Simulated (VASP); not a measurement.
GaP (zinc blende): the PBEsol highest Γ mode (no LO-TO splitting) against the volume, with the cell scaled uniformly; PBEsol's own equilibrium is at 20.045 Å³/atom. VASP (PAW), 400 eV cut-off, 10×10×10 Γ-centred mesh, Gaussian smearing of 0.010 eV, potentials Ga_d P.  These are the first row's settings; the mesh is finer where the gap is small. Fit ln ω as a straight line in ln V.

```tsv
V (Å³/atom)	ln(ω/cm⁻¹)
18.241	5.9910
18.842	5.9515
19.444	5.9140
20.045	5.8781
20.646	5.8418
21.248	5.8055
```

**Question.** Fit the rows as the text says and predict the value at 17.639.

**Answer.** The slope is -1.21, a mode Grüneisen parameter of 1.21. The line misses the rows by up to 0.0011 and gives 6.0318 at 17.639. The run gave 6.0308, -0.0010 from the line.

Left out are failed runs and those whose mesh is unfit for this quantity.

The compound is GaP in the zinc blende structure.
